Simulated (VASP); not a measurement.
Method: r2SCAN meta-GGA, VASP's PBE PAW potentials (set 64) (plane waves; VASP).

VASP ran on this input.

POSCAR:
```
C
1
    2.4578754357    -0.0000000000     0.0000000000
   -1.2289377178     2.1285828853    -0.0000000000
    0.0000000000     0.0000000000    19.9965022179
C
2
Direct
  0.6666670000   0.3333330000   1.0000000000
  0.3333330000   0.6666670000   0.0000000000
```

**KPOINTS**
```
Automatic mesh
0
Gamma
11 11 2
0 0 0
```

INCAR:
```
SYSTEM = C
PREC = Accurate
ENCUT = 520
EDIFF = 1E-8
NELM = 100
ALGO = Normal
LREAL = .FALSE.
LASPH = .TRUE.
ISMEAR = 0
SIGMA = 0.05
METAGGA = R2SCAN
LMIXTAU = .TRUE.
LWAVE = .FALSE.
LCHARG = .FALSE.
IBRION = 1
ISIF = 2
NSW = 30
EDIFFG = -0.001
```

POTCAR, in this order: C (PBE.64 set). Program: vasp_std.

What VASP printed:

**OUTCAR**
```
 ion  position               nearest neighbor table
   1  0.667  0.333  0.000-   2 1.42   2 1.42   2 1.42
   2  0.333  0.667  0.000-   1 1.42   1 1.42   1 1.42
  LATTYP: Found a hexagonal cell.
 ALAT       =     2.4578754357
 C/A-ratio  =     8.1356857746
 Subroutine PRICEL returns:
 Original cell was already a primitive cell.
 Subroutine GETGRP returns: Found 24 space group operations
The static configuration has the point symmetry D_6h.
The dynamic configuration has the point symmetry D_6h.
 Subroutine INISYM returns: Found 24 space group operations
 Subroutine IBZKPT returns following result:
 Found     32 irreducible k-points:

 Following reciprocal coordinates:
            Coordinates               Weight
  0.000000  0.000000  0.000000      1.000000
  0.090909 -0.000000  0.000000      6.000000
  0.181818 -0.000000  0.000000      6.000000
  0.272727  0.000000  0.000000      6.000000
  0.363636 -0.000000  0.000000      6.000000
  0.454545 -0.000000  0.000000      6.000000
  0.090909  0.090909  0.000000      6.000000
  0.181818  0.090909  0.000000     12.000000
  0.272727  0.090909  0.000000     12.000000
  0.363636  0.090909  0.000000     12.000000
  0.454545  0.090909  0.000000      6.000000
  0.181818  0.181818  0.000000      6.000000
  0.272727  0.181818  0.000000     12.000000
  0.363636  0.181818  0.000000     12.000000
  0.272727  0.272727  0.000000      6.000000
  0.363636  0.272727  0.000000      6.000000
  0.000000  0.000000  0.500000      1.000000
  0.090909 -0.000000  0.500000      6.000000
  0.181818 -0.000000  0.500000      6.000000
  0.272727  0.000000  0.500000      6.000000
  0.363636 -0.000000  0.500000      6.000000
  0.454545 -0.000000  0.500000      6.000000
  0.090909  0.090909  0.500000      6.000000
  0.181818  0.090909  0.500000     12.000000
  0.272727  0.090909  0.500000     12.000000
  0.363636  0.090909  0.500000     12.000000
  0.454545  0.090909  0.500000      6.000000
  0.181818  0.181818  0.500000      6.000000
  0.272727  0.181818  0.500000     12.000000
  0.363636  0.181818  0.500000     12.000000
  0.272727  0.272727  0.500000      6.000000
  0.363636  0.272727  0.500000      6.000000
   k-points           NKPTS =     32   k-points in BZ     NKDIM =     32   number of bands    NBANDS=      8
   number of dos      NEDOS =    301   number of ions     NIONS =      2
   total plane-waves  NPLWV =  48600
   dimension x,y,z NGX =    18 NGY =   18 NGZ =  150
   dimension x,y,z NGXF=    36 NGYF=   36 NGZF=  300
   ions per type =               2
   PREC   = accura    normal or accurate (medium, high low for compatibility)
   ISTART =      0    job   : 0-new  1-cont  2-samecut
   ICHARG =      2    charge: 1-file 2-atom 10-const
   ISPIN  =      1    spin polarized calculation?
   LNONCOLLINEAR =      F non collinear calculations
   LSORBIT =      F    spin-orbit coupling
   INIWAV =      1    electr: 0-lowe 1-rand  2-diag
   ENCUT  =  520.0 eV  38.22 Ry    6.18 a.u.   4.57  4.57 37.18*2*pi/ulx,y,z
   NELM   =    100;   NELMIN=  2; NELMDL= -5     # of ELM steps
   EDIFF  = 0.1E-07   stopping-criterion for ELM
   LREAL  =      F    real-space projection
   NLSPLINE    = F    spline interpolate recip. space projectors
   LMAXMIX     =    2 max onsite mixed and CHGCAR
   VOSKOWN=      0    Vosko Wilk Nusair interpolation
   EDIFFG = -.1E-02   stopping-criterion for IOM
   NSW    =     30    number of steps for IOM
   NBLOCK =      1;   KBLOCK =     30    inner block; outer block
   IBRION =      1    ionic relax: 0-MD 1-quasi-New 2-CG
   NFREE  =      0    steps in history (QN), initial steepest desc. (CG)
   ISIF   =      2    stress and relaxation
...
```

### OSZICAR
```
       N       E                     dE             d eps       ncg     rms          rms(c)
DAV:   1     0.399163126145E+02    0.39916E+02   -0.33442E+03   552   0.737E+02
DAV:   2    -0.197446928045E+02   -0.59661E+02   -0.50643E+02   776   0.120E+02
DAV:   3    -0.228116678094E+02   -0.30670E+01   -0.30264E+01   696   0.420E+01
DAV:   4    -0.228323689507E+02   -0.20701E-01   -0.20701E-01   840   0.341E+00
DAV:   5    -0.228324203126E+02   -0.51362E-04   -0.51362E-04   728   0.141E-01    0.585E+00
DAV:   6    -0.212956480157E+02    0.15368E+01   -0.10310E+00   600   0.775E+00    0.429E+00
DAV:   7    -0.197067497345E+02    0.15889E+01   -0.30255E-01   840   0.466E+00    0.110E+00
DAV:   8    -0.207034233552E+02   -0.99667E+00   -0.53028E-01   624   0.571E+00    0.110E+00
DAV:   9    -0.203744231316E+02    0.32900E+00   -0.54182E-02   816   0.238E+00    0.290E-01
DAV:  10    -0.200581197713E+02    0.31630E+00   -0.41880E-02   712   0.256E+00    0.120E-01
DAV:  11    -0.201943384030E+02   -0.13622E+00   -0.22367E-02   592   0.189E+00    0.671E-02
DAV:  12    -0.198552637305E+02    0.33907E+00   -0.58639E-02   728   0.233E+00    0.124E-01
DAV:  13    -0.198484211681E+02    0.68426E-02   -0.90936E-04   720   0.359E-01    0.155E-01
DAV:  14    -0.197861168218E+02    0.62304E-01   -0.11031E-02   632   0.970E-01    0.733E-02
DAV:  15    -0.198142487213E+02   -0.28132E-01   -0.33570E-03   512   0.649E-01    0.272E-02
DAV:  16    -0.198233744764E+02   -0.91258E-02   -0.11609E-03   672   0.363E-01    0.216E-02
DAV:  17    -0.198287901902E+02   -0.54157E-02   -0.27723E-04   568   0.191E-01    0.294E-02
DAV:  18    -0.198395978603E+02   -0.10808E-01   -0.12667E-03   544   0.401E-01    0.332E-02
DAV:  19    -0.198429315135E+02   -0.33337E-02   -0.73336E-04   640   0.295E-01    0.864E-03
DAV:  20    -0.198438013002E+02   -0.86979E-03   -0.12636E-04   592   0.142E-01    0.155E-02
DAV:  21    -0.198435884122E+02    0.21289E-03   -0.13934E-05   720   0.352E-02    0.137E-02
DAV:  22    -0.198438731579E+02   -0.28475E-03   -0.36709E-05   568   0.551E-02    0.975E-03
DAV:  23    -0.198439026465E+02   -0.29489E-04   -0.32316E-05   568   0.665E-02    0.236E-03
DAV:  24    -0.198438077350E+02    0.94912E-04   -0.33734E-05   544   0.747E-02    0.334E-03
DAV:  25    -0.198436965582E+02    0.11118E-03   -0.12860E-04   520   0.160E-01    0.290E-03
DAV:  26    -0.198433947960E+02    0.30176E-03   -0.15627E-05   576   0.550E-02    0.192E-03
DAV:  27    -0.198430519793E+02    0.34282E-03   -0.23036E-05   576   0.714E-02    0.198E-03
DAV:  28    -0.198432914200E+02   -0.23944E-03   -0.90745E-05   512   0.149E-01    0.169E-03
DAV:  29    -0.198434118448E+02   -0.12042E-03   -0.26923E-05   512   0.898E-02    0.142E-03
DAV:  30    -0.198434081634E+02    0.36814E-05   -0.37523E-07   696   0.907E-03    0.139E-03
DAV:  31    -0.198434122693E+02   -0.41059E-05   -0.14222E-07   560   0.570E-03    0.128E-03
DAV:  32    -0.198438346080E+02   -0.42234E-03   -0.59644E-05   512   0.110E-01    0.589E-04
DAV:  33    -0.198438284780E+02    0.61300E-05   -0.50349E-06   568   0.304E-02    0.668E-04
DAV:  34    -0.198438528696E+02   -0.24392E-04   -0.38354E-06   568   0.311E-02    0.811E-04
DAV:  35    -0.198439127806E+02   -0.59911E-04   -0.70099E-06   512   0.402E-02    0.722E-04
DAV:  36    -0.198439289913E+02   -0.16211E-04   -0.31162E-06   560   0.173E-02    0.394E-04
DAV:  37    -0.198439283315E+02    0.65983E-06   -0.32161E-08   768   0.219E-03    0.348E-04
DAV:  38    -0.198439289650E+02   -0.63353E-06   -0.11088E-08   592   0.127E-03    0.272E-04
DAV:  39    -0.198439297038E+02   -0.73883E-06   -0.27777E-08   664   0.163E-03    0.603E-05
DAV:  40    -0.198439292827E+02    0.42110E-06   -0.72406E-09   568   0.987E-04    0.176E-05
DAV:  41    -0.198439295831E+02   -0.30037E-06   -0.54797E-09   536   0.905E-04    0.104E-05
DAV:  42    -0.198439300070E+02   -0.42393E-06   -0.16632E-08   512   0.164E-03    0.138E-05
DAV:  43    -0.198439302433E+02   -0.23630E-06   -0.28319E-08   512   0.224E-03    0.915E-06
DAV:  44    -0.198439301801E+02    0.63228E-07   -0.43940E-09   512   0.958E-04    0.818E-06
DAV:  45    -0.198439301676E+02    0.12506E-07   -0.15066E-09   544   0.566E-04    0.329E-06
DAV:  46    -0.198439301758E+02   -0.81662E-08   -0.73327E-09   512   0.124E-03
   1 F= -.19843930E+02 E0= -.19843930E+02  d E =-.198439E+02
```

### OUTCAR
```
------------------------ aborting loop because EDIFF is reached ----------------------------------------
  FORCE on cell =-STRESS in cart. coord.  units (eV):
  Direction    XX          YY          ZZ          XY          YZ          ZX
  --------------------------------------------------------------------------------------
  Total       -0.0018380     -0.0018380     -0.0131096     -0.0000000      0.0000000      0.0000000
  in kB       -0.0281482     -0.0281482     -0.2007682     -0.0000000      0.0000000      0.0000000
  external PRESSURE =      -0.0856882 kB  Pullay stress =       0.0000000 kB
  volume of cell :      104.62
      direct lattice vectors                 reciprocal lattice vectors
     2.457875436  0.000000000  0.000000000     0.406855443  0.234898065  0.000000000
    -1.228937718  2.128582885  0.000000000     0.000000000  0.469796129  0.000000000
     0.000000000  0.000000000 19.996502218     0.000000000  0.000000000  0.050008746
 POSITION                                       TOTAL-FORCE (eV/Angst)
 -----------------------------------------------------------------------------------
      1.22894      0.70953      0.00000         0.000000      0.000000      0.000000
     -0.00000      1.41906      0.00000        -0.000000      0.000000      0.000000
 -----------------------------------------------------------------------------------
    total drift:                                0.000000      0.000000      0.000000
  FREE ENERGIE OF THE ION-ELECTRON SYSTEM (eV)
  ---------------------------------------------------
  free  energy   TOTEN  =       -19.8439301758 eV

  energy  without entropy=      -19.8439301758  energy(sigma->0) =      -19.84393018

 reached required accuracy - stopping structural energy minimisation
```
(Selected blocks of OUTCAR.)

The cell holds a wide vacuum, so values per volume refer to the whole cell.

The cell is a single sheet of graphene with vacuum.
